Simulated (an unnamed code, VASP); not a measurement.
# Cross-check of Ga2Te2WS3 (2H-WTe2 under alpha-Ga2S3 ferroelectric layer, AB) between VASP and the unnamed code

One calculation is typed for both programs; each brings its own data sets. How far apart do they land? The cell is taken from a series of runs on this material, whose earlier steps may have relaxed, scaled, displaced or heated it; both programs get it as it stands.

Program: the unnamed code. Level of theory: plane waves, with VASP 6.6.1 beside it; PBE with D3(BJ). Results are calculated unless marked as measured.

**1. The structure**

The cell holds 8 atoms: 2 Te, 1 W, 3 S and 2 Ga. Cell: a = 3.562 Å, b = 3.562 Å, c = 31.411 Å, α = 90.0°, β = 90.0°, γ = 120.0°. Vacuum lies along c.

As a file:

```
Te W S Ga
1.0
     3.56228    0.00000    0.00000
    -1.78114    3.08502    0.00000
     0.00000    0.00000   31.41137
Te W S Ga
2 1 3 2
Direct
  0.33333 0.66667 0.28652
  0.33333 0.66667 0.40129
  0.00000 0.00000 0.34391
  0.33333 0.66667 0.52295
  0.66667 0.33333 0.62738
  0.33333 0.66667 0.71348
  0.66667 0.33333 0.55734
  0.00000 0.00000 0.67648
```

**2. VASP: single point, PBE with D3(BJ)**

With cell and atoms fixed, the geometry can't cause a difference; cores, projectors, grids and the points listed under the comparison can.

Lines of VASP's logs that name or quote its potential files are left out.

Contents of INCAR:

```
SYSTEM = Ga2Te2WS3
PREC = Accurate
ENCUT = 520
EDIFF = 1E-06
NELM = 120
ISMEAR = -1
SIGMA = 0.02585
LREAL = .FALSE.
ALGO = Normal
GGA = PE
IVDW = 12
NBANDS = 39
LASPH = .TRUE.
LORBIT = 11
LWAVE = .FALSE.
LCHARG = .FALSE.
ISIF = 2
LDIPOL = .TRUE.
IDIPOL = 3
DIPOL = 0.5 0.5 0.523
LVHAR = .TRUE.
GGA_COMPAT = .FALSE.
EFERMI = MIDGAP
NELMDL = -8
KPAR = 2
```

Contents of POSCAR:

```
Ga2Te2WS3
1.0
    3.5622752153      0.0000000000      0.0000000000
   -1.7811376077      3.0850208317      0.0000000000
    0.0000000000      0.0000000000     31.4113724692
Te W S Ga
2 1 3 2
Direct
    0.3333333333      0.6666666667      0.2865204317
    0.3333333333      0.6666666667      0.4012913288
    0.0000000000      0.0000000000      0.3439149244
    0.3333333333      0.6666666667      0.5229484527
    0.6666666667      0.3333333333      0.6273798644
    0.3333333333      0.6666666667      0.7134795683
    0.6666666667      0.3333333333      0.5573448945
    0.0000000000      0.0000000000      0.6764762178
```

Contents of KPOINTS:

```
Automatic mesh
0
Gamma
18 18 1
0 0 0
```

The projector-augmented-wave data sets are Te, W, S and Ga_d (PBE family, release 64).

Started as:

```console
mpirun -np 2 vasp_std
```

Numbers of over 12 decimals in the logs are rounded to 6 here.

The program printed:

```text
[banner, memory and clock lines left out]
running    2 mpi-ranks, on    1 nodes
 distrk:  each k-point on    1 cores,    2 groups
 distr:  one band on    1 cores,    1 groups

 POSCAR found type information on POSCAR TeW S Ga
 POSCAR found :  4 types and       8 ions
 LDA part: xc-table for (Slater+PW92), standard interpolation
 POSCAR, INCAR and KPOINTS ok, starting setup
 FFT: planning ... GRIDC
 FFT: planning ... GRID_SOFT
 FFT: planning ... GRID
 WAVECAR not read
 entering main loop
       N       E                     dE             d eps       ncg     rms          rms(c)
DAV:   1     0.511361502717E+03    0.51136E+03   -0.25821E+04  3110   0.153E+03
DAV:   2     0.340551485745E+02   -0.47731E+03   -0.45953E+03  3515   0.357E+02
DAV:   3    -0.371977842246E+02   -0.71253E+02   -0.69037E+02  3589   0.134E+02
DAV:   4    -0.420955905761E+02   -0.48978E+01   -0.48475E+01  4276   0.362E+01
DAV:   5    -0.422261001972E+02   -0.13051E+00   -0.13012E+00  4166   0.548E+00
DAV:   6    -0.422304840354E+02   -0.43838E-02   -0.43827E-02  4432   0.983E-01
DAV:   7    -0.422306257415E+02   -0.14171E-03   -0.14170E-03  4212   0.170E-01
DAV:   8    -0.422306293298E+02   -0.35883E-05   -0.35883E-05  4448   0.267E-02    0.217E+01
DAV:   9    -0.407799844771E+02    0.14506E+01   -0.33289E+00  4492   0.266E+01    0.119E+01
DAV:  10    -0.407011506337E+02    0.78834E-01   -0.31808E+00  3779   0.933E+00    0.555E+00
DAV:  11    -0.405502774847E+02    0.15087E+00   -0.43470E-01  3616   0.479E+00    0.193E+00
DAV:  12    -0.405474818663E+02    0.27956E-02   -0.11905E-01  4012   0.185E+00    0.989E-01
DAV:  13    -0.405433378192E+02    0.41440E-02   -0.44237E-02  3609   0.117E+00    0.515E-01
DAV:  14    -0.405419251010E+02    0.14127E-02   -0.83921E-03  3811   0.472E-01    0.265E-01
[...]
DAV:  20    -0.405422626601E+02   -0.67268E-04   -0.74404E-06  3044   0.113E-02    0.105E-02
DAV:  21    -0.405423624438E+02   -0.99784E-04   -0.12289E-05  2999   0.106E-02    0.830E-03
DAV:  22    -0.405424213353E+02   -0.58891E-04   -0.35697E-06  2664   0.645E-03    0.316E-03
DAV:  23    -0.405424386708E+02   -0.17335E-04   -0.65001E-07  2561   0.280E-03    0.255E-03
DAV:  24    -0.405424486823E+02   -0.10012E-04   -0.25171E-07  2312   0.271E-03    0.115E-03
DAV:  25    -0.405424521727E+02   -0.34904E-05   -0.14885E-07  2275   0.143E-03    0.802E-04
DAV:  26    -0.405424545586E+02   -0.23859E-05   -0.67120E-08  2057   0.140E-03    0.460E-04
DAV:  27    -0.405424549017E+02   -0.34319E-06   -0.31804E-08  1938   0.726E-04
   1 F= -.43139480E+02 E0= -.43139480E+02  d E =-.336323E-10
```

From OUTCAR (step 2):

```text
ion  position               nearest neighbor table
   1  0.333  0.667  0.287-   3 2.73   3 2.73   3 2.73   2 3.61
   2  0.333  0.667  0.401-   3 2.73   3 2.73   3 2.73   1 3.61
   3  0.000  0.000  0.344-   2 2.73   2 2.73   2 2.73   1 2.73   1 2.73   1 2.73
   4  0.333  0.667  0.523-   7 2.32   7 2.32   7 2.32
   5  0.667  0.333  0.627-   7 2.20   8 2.57   8 2.57   8 2.57
   6  0.333  0.667  0.713-   8 2.36   8 2.36   8 2.36
   7  0.667  0.333  0.557-   5 2.20   4 2.32   4 2.32   4 2.32
   8  0.000  0.000  0.676-   6 2.36   6 2.36   6 2.36   5 2.57   5 2.57   5 2.57

  LATTYP: Found a hexagonal cell.
 ALAT       =     3.5622752153
 C/A-ratio  =     8.8177837395

 Subroutine GETGRP returns: Found  6 space group operations
 (whereof  6 operations were pure point group operations)

The static configuration has the point symmetry C_3v.

 Found     37 irreducible k-points:

   k-points           NKPTS =     37   k-points in BZ     NKDIM =     37   number of bands    NBANDS=     39

   dimension x,y,z NGX =    28 NGY =   28 NGZ =  240
   dimension x,y,z NGXF=    56 NGYF=   56 NGZF=  480

   ENCUT  =  520.0 eV  38.22 Ry    6.18 a.u.   6.62  6.62 58.40*2*pi/ulx,y,z

   NELECT =      62.0000    total number of electrons

 k-points in reciprocal lattice and weights: Automatic mesh
   0.00000000  0.00000000  0.00000000       0.003
   0.05555556  0.00000000  0.00000000       0.019
   0.11111111  0.00000000  0.00000000       0.019
   0.16666667  0.00000000  0.00000000       0.019
   0.22222222  0.00000000  0.00000000       0.019
   0.27777778  0.00000000  0.00000000       0.019
   0.33333333  0.00000000  0.00000000       0.019
   0.38888889  0.00000000  0.00000000       0.019
   0.44444444  0.00000000  0.00000000       0.019
[...]
0.33333333  0.27777778  0.00000000       0.037
   0.33333333  0.33333333  0.00000000       0.006

 dipolmoment           0.000000      0.000000      0.088505 electrons x Angstroem

 average (electrostatic) potential at core
       1 -94.0303       2 -94.0258       3 -45.4514       4 -92.1891       5 -91.0639
       6 -90.6588       7 -70.9677       8 -69.9806

 E-fermi :   0.7056

 k-point     1 :       0.0000    0.0000    0.0000
  band No.  band energies     occupation
    ...
     27      -0.6359      2.00000
     28      -0.6359      2.00000
     29      -0.5020      2.00000
     30      -0.5020      2.00000
     31      -0.2430      2.00000
     32       1.5944      0.00000
     33       2.9275      0.00000
     34       3.2449      0.00000
     35       3.2449      0.00000
     36       3.5209      0.00000
    ...

 k-point     2 :       0.0556    0.0000    0.0000
  band No.  band energies     occupation
    ...
     27      -0.8011      2.00000
     28      -0.7110      2.00000
     29      -0.5767      2.00000
     30      -0.4073      2.00000
     31      -0.2463      2.00000
     32       1.7765      0.00000
     33       3.0693      0.00000
     34       3.0903      0.00000
     35       3.2389      0.00000
     36       3.2995      0.00000
    ...

 k-point     3 :       0.1111    0.0000    0.0000
  band No.  band energies     occupation
    ...
     27      -0.9881      2.00000
     28      -0.8915      2.00000
     29      -0.6876      2.00000
     30      -0.3402      2.00000
     31      -0.2769      2.00000
     32       2.1357      0.00000
     33       2.7067      0.00000
     34       2.7397      0.00000
     35       3.1872      0.00000
     36       3.3510      0.00000
    ...

 Edisp (eV)   -2.59702

  Total      -0.25839    -0.25839    -0.31938     0.00000    -0.00000     0.00000
  in kB      -1.19924    -1.19924    -1.48232     0.00000    -0.00000     0.00000
  external pressure =       -1.29 kB  Pullay stress =        0.00 kB

  energy-cutoff  :      520.00
  volume of cell :      345.20
      direct lattice vectors                 reciprocal lattice vectors
     3.562275215  0.000000000  0.000000000     0.280719467  0.162073460  0.000000000
    -1.781137608  3.085020832  0.000000000     0.000000000  0.324146920  0.000000000
     0.000000000  0.000000000 31.411372469     0.000000000  0.000000000  0.031835604

 POSITION                                       TOTAL-FORCE (eV/Angst)
 -----------------------------------------------------------------------------------
     -0.00000      2.05668      9.00000        -0.000000      0.000000      0.069971
     -0.00000      2.05668     12.60511        -0.000000      0.000000     -0.069740
      0.00000      0.00000     10.80284        -0.000000      0.000000     -0.000949
     -0.00000      2.05668     16.42653        -0.000000      0.000000     -0.002244
      1.78114      1.02834     19.70686        -0.000000      0.000000     -0.032724
     -0.00000      2.05668     22.41137         0.000000      0.000000     -0.004659
      1.78114      1.02834     17.50697         0.000000     -0.000000      0.022403
      0.00000      0.00000     21.24905        -0.000000      0.000000      0.017941
 -----------------------------------------------------------------------------------
    total drift:                               -0.000001      0.000001     -0.001687

  FREE ENERGIE OF THE ION-ELECTRON SYSTEM (eV)
  ---------------------------------------------------
  free  energy   TOTEN  =       -43.1394795996 eV

  energy  without entropy=      -43.1394795995  energy(sigma->0) =      -43.13947960

 vacuum level on the upper side and lower side of the slab         6.374         4.917

 total charge
# of ion       s       p       d       tot
------------------------------------------
    1        1.380   1.992   0.064   3.436
    2        1.382   1.993   0.064   3.439
    3        0.509   0.510   4.123   5.143
    4        1.348   2.389   0.000   3.737
    5        1.344   2.406   0.000   3.750
    6        1.353   2.369   0.000   3.722
    7        0.834   0.792  10.062  11.689
    8        0.778   0.688  10.071  11.536
--------------------------------------------------
tot          8.927  13.139  24.385  46.451

[... 3 further parts left out ...]
```

This run has no spin polarisation, so a moment on W, if there is one, isn't seen.

[end of part 1 of 2]

[Lines on the potential files, build, host, timing and source positions are cut from VASP's logs without a mark.]

[Logs are printed without paths, hosts, clocks, repeated set-up lines and the standing remarks that a program may print on its own settings, such as how far it seeks lower states.]

[Hosts, paths, dates, database ids (printed as entryN), source tags and the programs' standing remarks are cut or masked in the printed files.]

[VASP runs that did not converge can be left out without a line of their own.]
